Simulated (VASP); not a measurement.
OSZICAR of a VASP run on EuO (rock salt):

File OSZICAR:
```
       N       E                     dE             d eps       ncg     rms          rms(c)
DAV:   1     0.107985159837E+03    0.10799E+03   -0.62017E+03   778   0.120E+03
DAV:   2    -0.201164245065E+01   -0.11000E+03   -0.10417E+03  1226   0.335E+02
DAV:   3    -0.117459626044E+02   -0.97343E+01   -0.96102E+01  1196   0.105E+02
DAV:   4    -0.118966827643E+02   -0.15072E+00   -0.15020E+00  1228   0.112E+01
DAV:   5    -0.118984064702E+02   -0.17237E-02   -0.17209E-02  1096   0.863E-01    0.139E+01
DAV:   6    -0.933162569858E+01    0.25668E+01   -0.19575E+01  1222   0.335E+01    0.145E+01
DAV:   7    -0.916693521768E+01    0.16469E+00   -0.94955E-01  1188   0.875E+00    0.843E+00
DAV:   8    -0.916034368086E+01    0.65915E-02   -0.15596E-01  1150   0.527E+00    0.721E-01
DAV:   9    -0.915945747401E+01    0.88621E-03   -0.31760E-03  1073   0.669E-01    0.176E-01
DAV:  10    -0.915979649740E+01   -0.33902E-03   -0.11036E-03  1121   0.461E-01    0.111E-01
DAV:  11    -0.915980743118E+01   -0.10934E-04   -0.11571E-04  1165   0.143E-01    0.223E-02
DAV:  12    -0.915981391218E+01   -0.64810E-05   -0.13178E-05   857   0.513E-02    0.385E-03
DAV:  13    -0.915981437694E+01   -0.46476E-06   -0.85634E-07   916   0.129E-02    0.999E-04
DAV:  14    -0.915981449400E+01   -0.11706E-06   -0.26122E-07   881   0.737E-03    0.317E-04
DAV:  15    -0.915981450653E+01   -0.12530E-07   -0.41610E-08   875   0.290E-03
   1 F= -.91598145E+01 E0= -.91598145E+01  d E =-.207094E-16
```

Q: Which electronic solver shows in the log?

A: It is blocked Davidson (ALGO = Normal, or the opening steps of other solvers). The INCAR had ALGO = Normal.

Q: Can the final energy be trusted as converged?

A: Self-consistency was reached. It stopped with EDIFF = 1E-7, NELM = 100 (vdW-DF2, plane waves, VASP's PBE PAW potentials (set 64)). The 4f electrons are frozen in the core of the lanthanide potential, so 4f levels, which can set the real gap, and their magnetism are missing.

The compound is EuO in the rock salt structure. This cell is one point of a volume scan, at 1.03 of the reference volume.
